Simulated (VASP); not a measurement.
# CsMgF3 (Pm-3m) in VASP: single point with PBEsol

Aim: the single point of CsMgF3 with PBEsol.

All numbers are computed with VASP 6.6.1; they aren't measurements. Logs are shortened: lines on timing, memory, paths and dates and some standing lists are left out, and cuts for length are marked.

### 1 The cell of the first run

Symmetry: Pm-3m, No. 221, cubic system. The conventional cell has a = 3.999 Å, b = 3.999 Å, c = 3.999 Å, α = 90.00°, β = 90.00°, γ = 90.00°. Cs (site symmetry m-3m) has 12 F at 2.83 Å and 8 Mg at 3.46 Å within 3.7 Å. Within 2.6 Å of Mg (site symmetry m-3m) lie 6 F at 2.00 Å. F (site symmetry 4/mmm) has 2 Mg at 2.00 Å within 2.6 Å.

### 2 Single point, PBEsol

Contents of INCAR:

```
ALGO = Normal ; EDIFF = 1E-6
ENCUT = 520 ; GGA = PS
ISIF = 2 ; ISMEAR = 0
LASPH = T ; LCHARG = T
LELF = T ; LREAL = F
LVHAR = T ; LWAVE = F
NBANDS = 24 ; NELM = 80
PREC = Accurate ; SIGMA = 0.01
```

Contents of KPOINTS:

```
k-points
0
Gamma
  6 6 6
```

Contents of POSCAR:

```
CsMgF3
1.0
    3.9994000000      0.0000000000      0.0000000000
    0.0000000000      3.9994000000      0.0000000000
    0.0000000000      0.0000000000      3.9994000000
Cs Mg F
1 1 3
Direct
    0.0000000000      0.0000000000      0.0000000000
    0.5000000000      0.5000000000      0.5000000000
    0.5000000000      0.5000000000      0.0000000000
    0.5000000000      0.0000000000      0.5000000000
    0.0000000000      0.5000000000      0.5000000000
```

Potentials or basis: VASP PAW PBE potentials, release 64 (Cs_sv, Mg, F).

Launch:

```sh
$ cat potpaw_PBE.64/Cs_sv/POTCAR potpaw_PBE.64/Mg/POTCAR potpaw_PBE.64/F/POTCAR > POTCAR
$ mpirun -np 1 vasp_std > vasp.out
```

OUTCAR:

```text
EDIFF = 1E-6
   ENCUT = 520
   GGA = PS
   ISIF = 2
   ISMEAR = 0
   LASPH = T
   LREAL = F
   NELM = 80
   PREC = Accurate

 ion  position               nearest neighbor table
   1  0.000  0.000  0.000-
   2  0.500  0.500  0.500-   3 2.00   4 2.00   5 2.00   3 2.00   4 2.00   5 2.00
   3  0.500  0.500  0.000-   2 2.00   2 2.00
   4  0.500  0.000  0.500-   2 2.00   2 2.00
   5  0.000  0.500  0.500-   2 2.00   2 2.00

  LATTYP: Found a simple cubic cell.
 ALAT       =     3.9994000000

  Lattice vectors:

 A1 = (   3.9994000000,   0.0000000000,   0.0000000000)
 A2 = (   0.0000000000,   3.9994000000,   0.0000000000)
 A3 = (   0.0000000000,   0.0000000000,   3.9994000000)

Analysis of symmetry for initial positions (statically):
=====================================================================
 Subroutine PRICEL returns:
 Original cell was already a primitive cell.

 Routine SETGRP: Setting up the symmetry group for a
 simple cubic supercell.

 Subroutine GETGRP returns: Found 48 space group operations
 (whereof 48 operations were pure point group operations)
 out of a pool of 48 trial point group operations.

The static configuration has the point symmetry O_h .

Analysis of symmetry for dynamics (positions and initial velocities):
=====================================================================
 Subroutine PRICEL returns:
 Original cell was already a primitive cell.

 Routine SETGRP: Setting up the symmetry group for a
 simple cubic supercell.

 Subroutine GETGRP returns: Found 48 space group operations
 (whereof 48 operations were pure point group operations)
 out of a pool of 48 trial point group operations.

The dynamic configuration has the point symmetry O_h .

 Subroutine INISYM returns: Found 48 space group operations
 (whereof 48 operations are pure point group operations),
 and found     1 'primitive' translations

----------------------------------------------------------------------------------------

                                     Primitive cell

  volume of cell :      63.9712

  direct lattice vectors                    reciprocal lattice vectors
     3.999400000  0.000000000  0.000000000     0.250037506  0.000000000  0.000000000
     0.000000000  3.999400000  0.000000000     0.000000000  0.250037506  0.000000000
     0.000000000  0.000000000  3.999400000     0.000000000  0.000000000  0.250037506

  length of vectors
     3.999400000  3.999400000  3.999400000     0.250037506  0.250037506  0.250037506

  position of ions in fractional coordinates (direct lattice)
     0.000000000  0.000000000  0.000000000
     0.500000000  0.500000000  0.500000000
     0.500000000  0.500000000  0.000000000
     0.500000000  0.000000000  0.500000000
     0.000000000  0.500000000  0.500000000

  ion indices of the primitive-cell ions
   primitive index   ion index
                 1           1
                 2           2
                 3           3
                 4           4
                 5           5

----------------------------------------------------------------------------------------

 KPOINTS: k-points

Automatic generation of k-mesh.
 Grid dimensions read from file:
 generate k-points for:    6    6    6

 Generating k-lattice:

  Cartesian coordinates                     Fractional coordinates (reciprocal lattice)
     0.041672918  0.000000000  0.000000000     0.166666667  0.000000000  0.000000000
     0.000000000  0.041672918  0.000000000     0.000000000  0.166666667  0.000000000
     0.000000000  0.000000000  0.041672918     0.000000000  0.000000000  0.166666667

  Length of vectors
     0.041672918  0.041672918  0.041672918

  Shift w.r.t. Gamma in fractional coordinates (k-lattice)
     0.000000000  0.000000000  0.000000000

 Subroutine IBZKPT returns following result:
 ===========================================

 Found     20 irreducible k-points:

 Following reciprocal coordinates:
            Coordinates               Weight
  0.000000  0.000000  0.000000      1.000000
  0.166667  0.000000  0.000000      6.000000
  0.333333  0.000000  0.000000      6.000000
  0.500000  0.000000  0.000000      3.000000
  0.166667  0.166667  0.000000     12.000000
  0.333333  0.166667  0.000000     24.000000
[... 12 lines left out ...]
  0.500000  0.500000  0.333333      6.000000
  0.500000  0.500000  0.500000      1.000000
   k-points           NKPTS =     20   k-points in BZ     NKDIM =     20   number of bands    NBANDS=     24
   number of dos      NEDOS =    301   number of ions     NIONS =      5
   total plane-waves  NPLWV =  27000
   dimension x,y,z NGX =    30 NGY =   30 NGZ =   30
   dimension x,y,z NGXF=    60 NGYF=   60 NGZF=   60
   ions per type =               1   1   3
   NGX,Y,Z   is equivalent  to a cutoff of  12.47, 12.47, 12.47 a.u.
   NGXF,Y,Z  is equivalent  to a cutoff of  24.94, 24.94, 24.94 a.u.
 SYSTEM =  unknown system
   PREC   = accura    normal or accurate (medium, high low for compatibility)
   ISTART =      0    job   : 0-new  1-cont  2-samecut
   ICHARG =      2    charge: 1-file 2-atom 10-const
   ISPIN  =      1    spin polarized calculation?
   LNONCOLLINEAR =      F non collinear calculations
   LSORBIT =      F    spin-orbit coupling
   LASPH  =      T    aspherical Exc in radial PAW
   ENCUT  =  520.0 eV  38.22 Ry    6.18 a.u.   7.44  7.44  7.44*2*pi/ulx,y,z
   NELM   =     80;   NELMIN=  2; NELMDL= -5     # of ELM steps
   EDIFF  = 0.1E-05   stopping-criterion for ELM
   LREAL  =      F    real-space projection
   EDIFFG = 0.1E-04   stopping-criterion for IOM
   NSW    =      0    number of steps for IOM
   IBRION =     -1    ionic relax: 0-MD 1-quasi-New 2-CG
   NFREE  =      0    steps in history (QN), initial steepest desc. (CG)
   ISIF   =      2    stress and relaxation
   ISYM   =      2    0-nonsym 1-usesym 2-fastsym
   POTIM  = 0.5000    time-step for ionic-motion
   TEBEG  =    0.0;   TEEND  =   0.0 temperature during run
   PSTRESS=    0.0 pullay stress
   NELECT =      32.0000    total number of electrons
   NUPDOWN=      -1.0000    fix difference up-down
   EMIN   =  10.00;   EMAX   =-10.00  energy-range for DOS
   EFERMI =   0.00;   METHOD = LEGACY
   ISMEAR =     0;   SIGMA  =   0.01  broadening in eV -4-tet -1-fermi 0-gaus
   EFERMI_NEDOS =   21; number of points for ismear=-14 and -15
   IALGO  =     38    algorithm
   IMIX   =      4    mixing-type and parameters
     AMIX     =   0.40;   BMIX     =  1.00
     AMIX_MAG =   1.60;   BMIX_MAG =  1.00
  volume/ion in A,a.u.               =      12.79        86.34
  Fermi-wavevector in a.u.,A,eV,Ry     =   1.299561  2.455814 22.978317  1.688859
  Thomas-Fermi vector in A             =   2.430817
   LORBIT       =      0    0 simple, 1 ext, 2 COOP (PROOUT), +10 PAW based schemes
   GGA     = PS    functional components
   LHFCALC =     F    Hartree Fock is set to
   AEXX    =    0.0000 exact exchange contribution
   IVDW    =     0    specifies the selected vdW correction
   LEPSILON=     F    determine dielectric tensor
   LRPA    =     F    only Hartree local field effects (RPA)
 non-spin polarized calculation
 Gauss-broadening in eV      SIGMA  =   0.01
  energy-cutoff  :      520.00
  volume of cell :       63.97
 maximum number of plane-waves:      1750
 NGX is ok and might be reduce to    30
   NGX = 15   NGY = 15   NGZ = 15

 number of electron      31.9999959 magnetization

 Free energy of the ion-electron system (eV)
  ---------------------------------------------------
  ext. energy  EPLUGINS =         0.00000000
  ---------------------------------------------------
  free energy    TOTEN  =       -24.29332196 eV

  energy without entropy =      -24.29332196  energy(sigma->0) =      -24.29332196

 E-fermi :   0.2649     XC(G=0): -10.8689

 val. band max:        0.1974535336   @ k =   0.5000   0.5000   0.5000
 cond. band min:       7.9816242894   @ k =   0.0000   0.0000   0.0000
 fundamental gap:      7.7841707558
 Fermi energy:         0.2648946679

 k-point     1 :       0.0000    0.0000    0.0000
  band No.  band energies     occupation
      1     -20.6869      2.00000
      2     -19.7178      2.00000
      3     -19.7178      2.00000
      4     -16.2588      2.00000
      5      -4.6347      2.00000
      6      -4.6347      2.00000
[... 16 lines left out ...]
     23      14.7001      0.00000
     24      17.0977      0.00000

 k-point     2 :       0.1667    0.0000    0.0000
  band No.  band energies     occupation
      1     -20.6135      2.00000
      2     -19.7606      2.00000
      3     -19.7146      2.00000
      4     -16.3060      2.00000
      5      -4.4966      2.00000
      6      -4.4892      2.00000
[... 16 lines left out ...]
     23      14.5115      0.00000
     24      17.1658      0.00000

 k-point     3 :       0.3333    0.0000    0.0000
  band No.  band energies     occupation
      1     -20.4216      2.00000
      2     -19.8914      2.00000
      3     -19.7088      2.00000
      4     -16.3993      2.00000
      5      -4.1517      2.00000
      6      -4.0983      2.00000
[... 16 lines left out ...]
     23      14.1813      0.00000
     24      16.5573      0.00000
[... 406 lines left out ...]
 k-point    19 :       0.5000    0.5000    0.3333
  band No.  band energies     occupation
      1     -19.9243      2.00000
      2     -19.9173      2.00000
      3     -19.9173      2.00000
      4     -16.4158      2.00000
      5      -5.3092      2.00000
      6      -5.3092      2.00000
[... 16 lines left out ...]
     23      16.7727      0.00000
     24      16.7728      0.00000

 k-point    20 :       0.5000    0.5000    0.5000
  band No.  band energies     occupation
      1     -19.9111      2.00000
      2     -19.9111      2.00000
      3     -19.9111      2.00000
      4     -16.3788      2.00000
      5      -5.4777      2.00000
      6      -5.4777      2.00000
[... 16 lines left out ...]
     23      17.2521      0.00000
     24      17.2521      0.00000

------------------------ aborting loop because EDIFF is reached ----------------------------------------

  FORCE on cell =-STRESS in cart. coord.  units (eV):
  Direction    XX          YY          ZZ          XY          YZ          ZX
  --------------------------------------------------------------------------------------
  -------------------------------------------------------------------------------------
  Total        4.9678853      4.9678853      4.9678853      0.0000000      0.0000000      0.0000000
  in kB      124.4221252    124.4221252    124.4221252      0.0000000      0.0000000      0.0000000
  external PRESSURE =     124.4221252 kB  Pullay stress =       0.0000000 kB

 VOLUME and BASIS-vectors are now :
 -----------------------------------------------------------------------------
  energy-cutoff  :      520.00
  volume of cell :       63.97
      direct lattice vectors                 reciprocal lattice vectors
     3.999400000  0.000000000  0.000000000     0.250037506  0.000000000  0.000000000
     0.000000000  3.999400000  0.000000000     0.000000000  0.250037506  0.000000000
     0.000000000  0.000000000  3.999400000     0.000000000  0.000000000  0.250037506

 POSITION                                       TOTAL-FORCE (eV/Angst)
 -----------------------------------------------------------------------------------
      0.00000      0.00000      0.00000         0.000000      0.000000      0.000000
      1.99970      1.99970      1.99970         0.000000      0.000000      0.000000
      1.99970      1.99970      0.00000         0.000000      0.000000      0.000000
      1.99970      0.00000      1.99970         0.000000      0.000000      0.000000
      0.00000      1.99970      1.99970         0.000000      0.000000      0.000000
 -----------------------------------------------------------------------------------
    total drift:                                0.000000      0.000000     -0.000000

  FREE ENERGIE OF THE ION-ELECTRON SYSTEM (eV)
  ---------------------------------------------------
  free  energy   TOTEN  =       -24.2933219610 eV

  energy  without entropy=      -24.2933219610  energy(sigma->0) =      -24.29332196
```

Run time: 19 s. Hardware: 1 thread of Intel Xeon Platinum 8488C (Sapphire Rapids), shared host; peak memory 0.18 GiB.

What came out:

```
Free energy            : -24.2933 eV
Pressure               : 12.4 GPa
Band gap on the k mesh : 7.78 eV
```

Caveat: the cell stands under pressure; the PAW data sets were made with another functional, which shifts forces and pressure a little; spin-orbit coupling is left out, which moves the levels of the heavy elements.
